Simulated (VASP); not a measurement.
OSZICAR of a VASP run on Ni2H (space group P3m1):

### OSZICAR
```
       N       E                     dE             d eps       ncg     rms          rms(c)
DAV:   1     0.624452969042E+02    0.62445E+02   -0.66166E+03 10872   0.112E+03
DAV:   2    -0.163806057448E+02   -0.78826E+02   -0.74719E+02 10888   0.222E+02
DAV:   3    -0.179560979352E+02   -0.15755E+01   -0.15588E+01 13600   0.419E+01
DAV:   4    -0.179708369782E+02   -0.14739E-01   -0.14738E-01 14184   0.330E+00
DAV:   5    -0.179710111594E+02   -0.17418E-03   -0.17418E-03 13768   0.294E-01    0.156E+01
DAV:   6    -0.175121868685E+02    0.45882E+00   -0.17636E+01 11720   0.838E+01    0.122E+01
DAV:   7    -0.162600405509E+02    0.12521E+01   -0.51356E+00 11808   0.404E+01    0.268E+00
DAV:   8    -0.165675290205E+02   -0.30749E+00   -0.17110E+00 15176   0.307E+01    0.791E+00
DAV:   9    -0.162485350891E+02    0.31899E+00   -0.96386E-01 14200   0.245E+01    0.101E+00
DAV:  10    -0.162471466061E+02    0.13885E-02   -0.20131E-02 11952   0.172E+00    0.377E-01
DAV:  11    -0.162461177543E+02    0.10289E-02   -0.17525E-03 14264   0.721E-01    0.119E-01
DAV:  12    -0.162461201157E+02   -0.23615E-05   -0.13272E-04 13512   0.170E-01    0.671E-02
DAV:  13    -0.162461399037E+02   -0.19788E-04   -0.67454E-05 15184   0.153E-01    0.641E-02
DAV:  14    -0.162461468331E+02   -0.69294E-05   -0.15184E-05 13520   0.600E-02    0.264E-02
DAV:  15    -0.162461531563E+02   -0.63232E-05   -0.52570E-06 10104   0.422E-02    0.242E-02
DAV:  16    -0.162461558032E+02   -0.26469E-05   -0.15266E-06  6232   0.214E-02    0.194E-02
DAV:  17    -0.162461596291E+02   -0.38259E-05   -0.60054E-06 11216   0.415E-02    0.864E-03
DAV:  18    -0.162461605485E+02   -0.91948E-06   -0.11289E-06  6248   0.184E-02
   1 F= -.16246161E+02 E0= -.16171796E+02  d E =-.148729E+00  mag=     0.3482
```

Which electronic solver shows in the log?

It is blocked Davidson (ALGO = Normal, or the opening steps of other solvers). The INCAR had ALGO = Normal.

How was spin treated?

Collinear spin (ISPIN = 2): the summary line carries one mag value, 0.35 μB in the cell.

Can the final energy be trusted as converged?

Self-consistency was reached, but only for these settings: the Gaussian smearing is wide (SIGMA = 0.272 eV), and both the energy and the small moment can depend on it. It stopped with EDIFF = 1E-6, NELM = 100 (LDA (Ceperley-Alder, Perdew-Zunger), plane waves, VASP's LDA PAW potentials (set 64)).

The structure comes from a measured Ni2H entry of the Crystallography Open Database, whose conditions weren't checked. The cell was rescaled from that entry and not relaxed at this level. The run is one of a series of settings (GGA removed, POTCAR Ni H (LDA.64 set) against the base run), some of them coarse on purpose.
